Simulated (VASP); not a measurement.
# CeO2 (CdI2 type (invented)) in VASP: further runs

The runs below take CeO2 (CdI2 type (invented)) through single point, relaxation of the atoms, with PBE.

Program: VASP 6.6.1. These are calculated values, not measurements. Logs are shortened: lines on timing, memory, paths and dates and some standing lists are left out, and cuts for length are marked.

**1. The cell of the first run**

It takes space group P-3m1 (No. 164, trigonal). The conventional cell has a = 3.621 Å, b = 3.621 Å, c = 5.416 Å, α = 90.00°, β = 90.00°, γ = 120.00°. Ce (site symmetry -3m) has 6 O at 2.28 Å within 3.0 Å. O (site symmetry 3m) has 3 Ce at 2.28 Å and 3 O at 2.77 Å within 3.0 Å.

**2. Single point, PBE**

INCAR reads:

```
PREC = Accurate
ENCUT = 520
EDIFF = 1E-6
ISMEAR = 0
SIGMA = 0.05
LREAL = False
LASPH = True
NELM = 100
ALGO = Normal
ISIF = 2
LWAVE = False
LCHARG = False
GGA = PE
NBANDS = 19
```

KPOINTS reads:

```
Automatic mesh
0
Gamma
  6 6 4
```

POSCAR reads:

```
CeO2
1.0
    3.6214931310      0.0000000000      0.0000000000
   -1.8107465660      3.1363050510      0.0000000000
    0.0000000000      0.0000000000      5.4161388870
Ce O
1 2
Direct
    0.0000000000      0.0000000000      0.0000000000
    0.3333333330      0.6666666670      0.1672081500
    0.6666666670      0.3333333330      0.8327918500
```

Potentials or basis: VASP PAW PBE potentials, release 64 (Ce, O).

Run with:

```sh
$ cat potpaw_PBE.64/Ce/POTCAR potpaw_PBE.64/O/POTCAR > POTCAR
$ mpirun -np 1 vasp_std > vasp.out
```

OUTCAR:

```text
PREC = Accurate
   ENCUT = 520
   EDIFF = 1E-6
   ISMEAR = 0
   LREAL = False
   LASPH = True
   NELM = 100
   ISIF = 2
   GGA = PE

 ion  position               nearest neighbor table
   1  0.000  0.000  0.000-   2 2.28   3 2.28   3 2.28   2 2.28   3 2.28   2 2.28
   2  0.333  0.667  0.167-   1 2.28   1 2.28   1 2.28
   3  0.667  0.333  0.833-   1 2.28   1 2.28   1 2.28

  LATTYP: Found a hexagonal cell.
 ALAT       =     3.6214931310
 C/A-ratio  =     1.4955540964

  Lattice vectors:

 A1 = (   3.6214931310,   0.0000000000,   0.0000000000)
 A2 = (  -1.8107465660,   3.1363050510,   0.0000000000)
 A3 = (   0.0000000000,   0.0000000000,   5.4161388870)

Analysis of symmetry for initial positions (statically):
=====================================================================
 Subroutine PRICEL returns:
 Original cell was already a primitive cell.

 Routine SETGRP: Setting up the symmetry group for a
 hexagonal supercell.

 Subroutine GETGRP returns: Found 12 space group operations
 (whereof 12 operations were pure point group operations)
 out of a pool of 24 trial point group operations.

The static configuration has the point symmetry D_3d.

Analysis of symmetry for dynamics (positions and initial velocities):
=====================================================================
 Subroutine PRICEL returns:
 Original cell was already a primitive cell.

 Routine SETGRP: Setting up the symmetry group for a
 hexagonal supercell.

 Subroutine GETGRP returns: Found 12 space group operations
 (whereof 12 operations were pure point group operations)
 out of a pool of 24 trial point group operations.

The dynamic configuration has the point symmetry D_3d.

 Subroutine INISYM returns: Found 12 space group operations
 (whereof 12 operations are pure point group operations),
 and found     1 'primitive' translations

----------------------------------------------------------------------------------------

                                     Primitive cell

  volume of cell :      61.5171

  direct lattice vectors                    reciprocal lattice vectors
     3.621493131  0.000000000  0.000000000     0.276129200  0.159423268  0.000000000
    -1.810746566  3.136305051  0.000000000     0.000000000  0.318846536  0.000000000
     0.000000000  0.000000000  5.416138887     0.000000000  0.000000000  0.184633375

  length of vectors
     3.621493131  3.621493131  5.416138887     0.318846536  0.318846536  0.184633375

  position of ions in fractional coordinates (direct lattice)
     0.000000000  0.000000000  0.000000000
     0.333333333  0.666666667  0.167208150
     0.666666667  0.333333333  0.832791850

  ion indices of the primitive-cell ions
   primitive index   ion index
                 1           1
                 2           2
                 3           3

----------------------------------------------------------------------------------------

 KPOINTS: Automatic mesh

Automatic generation of k-mesh.
 Grid dimensions read from file:
 generate k-points for:    6    6    4

 Generating k-lattice:

  Cartesian coordinates                     Fractional coordinates (reciprocal lattice)
     0.046021533  0.026570545  0.000000000     0.166666667 -0.000000000  0.000000000
     0.000000000  0.053141089  0.000000000     0.000000000  0.166666667  0.000000000
     0.000000000  0.000000000  0.046158344     0.000000000  0.000000000  0.250000000

  Length of vectors
     0.053141089  0.053141089  0.046158344

  Shift w.r.t. Gamma in fractional coordinates (k-lattice)
     0.000000000  0.000000000  0.000000000

 Subroutine IBZKPT returns following result:
 ===========================================

 Found     24 irreducible k-points:

 Following reciprocal coordinates:
            Coordinates               Weight
  0.000000  0.000000  0.000000      1.000000
  0.166667 -0.000000  0.000000      6.000000
  0.333333  0.000000  0.000000      6.000000
  0.500000  0.000000  0.000000      3.000000
  0.166667  0.166667  0.000000      6.000000
  0.333333  0.166667  0.000000     12.000000
[... 16 lines left out ...]
  0.333333  0.166667  0.500000     12.000000
  0.333333  0.333333  0.500000      2.000000
   k-points           NKPTS =     24   k-points in BZ     NKDIM =     24   number of bands    NBANDS=     19
   number of dos      NEDOS =    301   number of ions     NIONS =      3
   total plane-waves  NPLWV =  31360
   dimension x,y,z NGX =    28 NGY =   28 NGZ =   40
   dimension x,y,z NGXF=    56 NGYF=   56 NGZF=   80
   ions per type =               1   2
   NGX,Y,Z   is equivalent  to a cutoff of  12.85, 12.85, 12.28 a.u.
   NGXF,Y,Z  is equivalent  to a cutoff of  25.71, 25.71, 24.56 a.u.
 SYSTEM =  unknown system
   PREC   = accura    normal or accurate (medium, high low for compatibility)
   ISTART =      0    job   : 0-new  1-cont  2-samecut
   ICHARG =      2    charge: 1-file 2-atom 10-const
   ISPIN  =      1    spin polarized calculation?
   LNONCOLLINEAR =      F non collinear calculations
   LSORBIT =      F    spin-orbit coupling
   LASPH  =      T    aspherical Exc in radial PAW
   ENCUT  =  520.0 eV  38.22 Ry    6.18 a.u.   6.73  6.73 10.07*2*pi/ulx,y,z
   NELM   =    100;   NELMIN=  2; NELMDL= -5     # of ELM steps
   EDIFF  = 0.1E-05   stopping-criterion for ELM
   LREAL  =      F    real-space projection
   EDIFFG = 0.1E-04   stopping-criterion for IOM
   NSW    =      0    number of steps for IOM
   IBRION =     -1    ionic relax: 0-MD 1-quasi-New 2-CG
   NFREE  =      0    steps in history (QN), initial steepest desc. (CG)
   ISIF   =      2    stress and relaxation
   ISYM   =      2    0-nonsym 1-usesym 2-fastsym
   POTIM  = 0.5000    time-step for ionic-motion
   TEBEG  =    0.0;   TEEND  =   0.0 temperature during run
   PSTRESS=    0.0 pullay stress
   NELECT =      24.0000    total number of electrons
   NUPDOWN=      -1.0000    fix difference up-down
   EMIN   =  10.00;   EMAX   =-10.00  energy-range for DOS
   EFERMI =   0.00;   METHOD = LEGACY
   ISMEAR =     0;   SIGMA  =   0.05  broadening in eV -4-tet -1-fermi 0-gaus
   EFERMI_NEDOS =   21; number of points for ismear=-14 and -15
   IALGO  =     38    algorithm
   IMIX   =      4    mixing-type and parameters
     AMIX     =   0.40;   BMIX     =  1.00
     AMIX_MAG =   1.60;   BMIX_MAG =  1.00
  volume/ion in A,a.u.               =      20.51       138.38
  Fermi-wavevector in a.u.,A,eV,Ry     =   1.196226  2.260540 19.469355  1.430957
  Thomas-Fermi vector in A             =   2.332172
   LORBIT       =      0    0 simple, 1 ext, 2 COOP (PROOUT), +10 PAW based schemes
   GGA     = PE    functional components
   LHFCALC =     F    Hartree Fock is set to
   AEXX    =    0.0000 exact exchange contribution
   IVDW    =     0    specifies the selected vdW correction
   LEPSILON=     F    determine dielectric tensor
   LRPA    =     F    only Hartree local field effects (RPA)
 non-spin polarized calculation
 Gauss-broadening in eV      SIGMA  =   0.05
  energy-cutoff  :      520.00
  volume of cell :       61.52
 maximum number of plane-waves:      1683
 NGX is ok and might be reduce to    28
   NGX = 13   NGY = 13   NGZ = 21

 number of electron      24.0000007 magnetization

 Free energy of the ion-electron system (eV)
  ---------------------------------------------------
  ext. energy  EPLUGINS =         0.00000000
  ---------------------------------------------------
  free energy    TOTEN  =       -25.48758881 eV

  energy without entropy =      -25.48758881  energy(sigma->0) =      -25.48758881

 E-fermi :   0.9729     XC(G=0):  -8.5078

 val. band max:        0.7039425835   @ k =   0.3333   0.1667   0.5000
 cond. band min:       3.0538476981   @ k =   0.0000   0.0000   0.5000
 fundamental gap:      2.3499051147
 Fermi energy:         0.9729448986

 k-point     1 :       0.0000    0.0000    0.0000
  band No.  band energies     occupation
      1     -31.3626      2.00000
      2     -16.1428      2.00000
      3     -14.6717      2.00000
      4     -13.4754      2.00000
      5     -13.4754      2.00000
      6     -11.7407      2.00000
[... 11 lines left out ...]
     18       4.2705      0.00000
     19       4.2705      0.00000

 k-point     2 :       0.1667   -0.0000    0.0000
  band No.  band energies     occupation
      1     -31.3033      2.00000
      2     -16.0425      2.00000
      3     -15.7621      2.00000
      4     -13.5897      2.00000
      5     -12.5105      2.00000
      6     -11.9760      2.00000
[... 11 lines left out ...]
     18       4.0830      0.00000
     19       4.2128      0.00000

 k-point     3 :       0.3333    0.0000    0.0000
  band No.  band energies     occupation
      1     -31.1807      2.00000
      2     -17.0863      2.00000
      3     -15.3850      2.00000
      4     -13.8054      2.00000
      5     -13.2654      2.00000
      6     -11.0030      2.00000
[... 11 lines left out ...]
     18       3.9874      0.00000
     19       4.1684      0.00000

 k-point     4 :       0.5000    0.0000    0.0000
  band No.  band energies     occupation
      1     -31.1173      2.00000
      2     -17.5385      2.00000
      3     -14.8403      2.00000
      4     -13.9957      2.00000
      5     -13.9075      2.00000
      6     -10.5639      2.00000
[... 407 lines left out ...]
     18       3.8193      0.00000
     19       4.1727      0.00000

 k-point    23 :       0.3333    0.1667    0.5000
  band No.  band energies     occupation
      1     -31.1174      2.00000
      2     -17.2588      2.00000
      3     -15.8401      2.00000
      4     -13.9956      2.00000
      5     -12.7699      2.00000
      6     -11.0396      2.00000
[... 11 lines left out ...]
     18       3.8108      0.00000
     19       4.1434      0.00000

 k-point    24 :       0.3333    0.3333    0.5000
  band No.  band energies     occupation
      1     -31.0854      2.00000
      2     -16.8047      2.00000
      3     -16.8047      2.00000
      4     -13.9201      2.00000
      5     -11.7886      2.00000
      6     -11.7886      2.00000
[... 11 lines left out ...]
     18       3.6147      0.00000
     19       4.0855      0.00000

------------------------ aborting loop because EDIFF is reached ----------------------------------------

  FORCE on cell =-STRESS in cart. coord.  units (eV):
  Direction    XX          YY          ZZ          XY          YZ          ZX
  --------------------------------------------------------------------------------------
  -------------------------------------------------------------------------------------
  Total       -0.1950064     -0.1950064     -0.0813600      0.0000000      0.0000000      0.0000000
  in kB       -5.0788313     -5.0788313     -2.1189743      0.0000000      0.0000000      0.0000000
  external PRESSURE =      -4.0922123 kB  Pullay stress =       0.0000000 kB

 VOLUME and BASIS-vectors are now :
 -----------------------------------------------------------------------------
  energy-cutoff  :      520.00
  volume of cell :       61.52
      direct lattice vectors                 reciprocal lattice vectors
     3.621493131  0.000000000  0.000000000     0.276129200  0.159423268  0.000000000
    -1.810746566  3.136305051  0.000000000     0.000000000  0.318846536  0.000000000
     0.000000000  0.000000000  5.416138887     0.000000000  0.000000000  0.184633375

 POSITION                                       TOTAL-FORCE (eV/Angst)
 -----------------------------------------------------------------------------------
      0.00000      0.00000      0.00000         0.000000      0.000000      0.000000
     -0.00000      2.09087      0.90562        -0.000000      0.000000     -0.038371
      1.81075      1.04544      4.51052         0.000000      0.000000      0.038371
 -----------------------------------------------------------------------------------
    total drift:                                0.000000     -0.000000     -0.000000

  FREE ENERGIE OF THE ION-ELECTRON SYSTEM (eV)
  ---------------------------------------------------
  free  energy   TOTEN  =       -25.4875888051 eV

  energy  without entropy=      -25.4875888051  energy(sigma->0) =      -25.48758881
```

It took 43 s on 1 thread of Intel Xeon Platinum 8259CL at 2.50GHz (Skylake/Cascade Lake), shared host; peak memory 0.2 GiB.

Results:

* Free energy: -25.4876 eV
* Pressure: -0.4 GPa
* Largest force: 0.038 eV/Å
* Band gap on the k mesh: 2.35 eV, indirect (least direct gap 2.49 eV)

Forces in eV/Å, atoms in the order of the input:
```
Ce   0.000  0.000  0.000
O    0.000  0.000 -0.038
O    0.000  0.000  0.038
```

Caveat: spin-orbit coupling is left out, which moves the levels of the heavy elements; without U or exact exchange the f levels are misplaced, which can shift volumes.

**3. Single point, PBE (strain xx of -0.005, then relaxed in part)**

INCAR reads:

```
SYSTEM = CeO2
ALGO = Normal ; EDIFF = 1E-6
ENCUT = 520 ; GGA = PE
ISIF = 2 ; ISMEAR = 0
LASPH = .TRUE. ; LCHARG = .FALSE.
LREAL = .FALSE. ; LWAVE = .FALSE.
NBANDS = 19 ; NELM = 80
PREC = Accurate ; SIGMA = 0.01
```

KPOINTS reads:

```
k-points
0
G
  6 6 4
  0 0 0
```

POSCAR reads:

```
CeO2
1.0
    3.6033856653      0.0000000003      0.0000000000
   -1.8016928329      3.1363050509      0.0000000000
    0.0000000000      0.0000000000      5.4161388870
Ce O
1 2
Direct
    0.0000000000      0.0000000000      0.0000000000
    0.3335607841      0.6671215682      0.1672272642
    0.6664392159      0.3328784318      0.8327727358
```

Potentials or basis: VASP PAW PBE potentials, release 64 (Ce, O).

Run with:

```sh
$ cat potpaw_PBE.64/Ce/POTCAR potpaw_PBE.64/O/POTCAR > POTCAR
$ mpirun -np 1 vasp_std > vasp.out
```

Run time: 79 s. Hardware: 1 thread of Intel Xeon Platinum 8259CL at 2.50GHz (Skylake/Cascade Lake), shared host; peak memory 0.23 GiB.

Results (log left out):

| Property | Result |
| --- | --- |
| Free energy | -25.4871 eV |
| Pressure | 0.3 GPa |
| Largest force | 0.006 eV/Å |
| Band gap on the k mesh | 2.37 eV, indirect (least direct gap 2.51 eV) |

Forces in eV/Å, atoms in the order of the input:
```
Ce   0.000  0.000  0.000
O    0.000 -0.001  0.006
O    0.000  0.001 -0.006
```

Stress tensor (GPa, compression positive):
```
 0.75  0.00  0.00
 0.00  0.13 -0.01
 0.00 -0.01 -0.01
```

Levels at points of the mesh, in eV from the valence-band top:
| k point | band 9 | band 10 | band 11 | band 12 | band 13 | band 14 | band 15 | band 16 |
| --- | --- | --- | --- | --- | --- | --- | --- | --- |
| (0.00, 0.00, 0.00) | -2.02 | -0.54 | -0.28 | -0.27 | 2.40 | 2.59 | 2.59 | 2.92 |
| (0.50, 0.00, 0.00) | -0.48 | -0.34 | -0.13 | -0.08 | 2.51 | 2.53 | 2.64 | 2.64 |
| (0.00, 0.50, 0.00) | -0.49 | -0.33 | -0.16 | -0.08 | 2.51 | 2.53 | 2.63 | 2.64 |
| (0.00, 0.00, 0.50) | -1.68 | -0.91 | -0.29 | -0.28 | 2.37 | 2.59 | 2.60 | 2.92 |
| (0.50, 0.00, 0.50) | -0.33 | -0.22 | -0.19 | -0.05 | 2.51 | 2.54 | 2.63 | 2.65 |
| (0.00, 0.50, 0.50) | -0.34 | -0.23 | -0.21 | -0.06 | 2.52 | 2.53 | 2.62 | 2.65 |

Caveat: the cell differs from its parent crystal (strain xx of -0.005, then relaxed in part); spin-orbit coupling is left out, which moves the levels of the heavy elements; without U or exact exchange the f levels are misplaced, which can shift volumes. A k mesh can miss the band edges.

**4. Relaxation of the atoms, PBE (strain xx of -0.005)**

INCAR reads:

```
PREC = Accurate
ENCUT = 520
EDIFF = 1E-6
ISMEAR = 0
SIGMA = 0.01
LREAL = F
LASPH = T
NELM = 80
ALGO = Normal
ISIF = 2
LWAVE = F
LCHARG = F
GGA = PE
IBRION = 2
NSW = 50
EDIFFG = -0.002
```

KPOINTS reads:

```
regular mesh
0
Gamma
  6 6 4
```

POSCAR reads:

```
CeO2
1.0
    3.6033856653      0.0000000003      0.0000000000
   -1.8016928329      3.1363050509      0.0000000000
    0.0000000000      0.0000000000      5.4161388870
Ce O
1 2
Direct
    0.0000000000      0.0000000000      0.0000000000
    0.3333333333      0.6666666667      0.1664338576
    0.6666666667      0.3333333333      0.8335661424
```

Run with:

```sh
$ cat potpaw_PBE.64/Ce/POTCAR potpaw_PBE.64/O/POTCAR > POTCAR
$ mpirun -np 1 vasp_std > vasp.out
```

Wall time 2.7 min (1 thread of Intel Xeon Platinum 8259CL at 2.50GHz (Skylake/Cascade Lake), shared host); peak memory 0.23 GiB.

The run converged. Its results:

```
Free energy               : -25.4871 eV
Energy gained by relaxing : 0.1 meV/atom
Ionic steps               : 6
Pressure after relaxing   : 0.2 GPa
Band gap on the k mesh    : 2.37 eV, indirect (least direct gap 2.51 eV)
```

Stress tensor (GPa, compression positive):
```
 0.67  0.00  0.00
 0.00  0.06  0.00
 0.00  0.00 -0.03
```

The path:
```tsv
step	energy change (eV)	largest force (eV/Å)	pressure (GPa)
1	0.0000	0.0528	0.51
2	-0.0002	0.0290	0.33
3	-0.0003	0.0038	0.19
4	-0.0003	0.0088	0.17
5	-0.0003	0.0046	0.20
6	-0.0003	0.0019	0.23
```

Final structure:
```
CELL_PARAMETERS angstrom
3.60339 0.00000 0.00000
-1.80169 3.13631 0.00000
0.00000 0.00000 5.41614
ATOMIC_POSITIONS crystal
Ce 0.00000 0.00000 0.00000
O 0.33353 0.66706 0.16729
O 0.66647 0.33294 0.83271
```

Levels at points of the mesh, in eV from the valence-band top:
```csv
k point,band 8,band 9,band 10,band 11,band 12,band 13,band 14,band 15,band 16
"(0.00, 0.00, 0.00)",-2.81,-2.02,-0.54,-0.28,-0.27,2.40,2.59,2.59,2.93
"(0.50, 0.00, 0.00)",-1.59,-0.48,-0.34,-0.12,-0.08,2.51,2.53,2.64,2.65
"(0.00, 0.50, 0.00)",-1.60,-0.49,-0.33,-0.16,-0.08,2.51,2.53,2.63,2.64
"(0.00, 0.00, 0.50)",-2.80,-1.68,-0.91,-0.29,-0.28,2.37,2.59,2.60,2.93
"(0.50, 0.00, 0.50)",-1.62,-0.33,-0.22,-0.19,-0.05,2.51,2.54,2.63,2.65
"(0.00, 0.50, 0.50)",-1.63,-0.34,-0.23,-0.21,-0.06,2.52,2.53,2.62,2.65
```

Caveat: the cell differs from its parent crystal (strain xx of -0.005); spin-orbit coupling is left out, which moves the levels of the heavy elements; without U or exact exchange the f levels are misplaced, which can shift volumes.

**5. Overview**

```csv
task,cell,smearing,gap on the mesh (eV),pressure (GPa),largest force (eV/Å)
single point,"a = 3.621, b = 3.621, c = 5.416 Å, angles 90.0, 90.0, 120.0°, 3 atoms",gaussian 0.05 eV,2.35,-0.4,0.04
single point,"a = 3.603, b = 3.617, c = 5.416 Å, angles 90.0, 90.0, 119.9°, 3 atoms",gaussian 0.01 eV,2.37,0.3,0.01
relaxation of the atoms,"atoms relaxed from a = 3.603, b = 3.617, c = 5.416 Å, angles 90.0, 90.0, 119.9°, 3 atoms",gaussian 0.01 eV,2.37,0.2,-
```

Alike in all rows: level PBE; potentials or basis VASP PAW PBE potentials, release 64 (Ce, O); no spin polarisation; k mesh 6 × 6 × 4; cutoff (eV) 520.

Caveats: spin-orbit coupling is left out, which moves the levels of the heavy elements; without U or exact exchange the f levels are misplaced, which can shift volumes.

Total energies depend on the potentials used, so only differences within one code and one set of settings carry meaning.
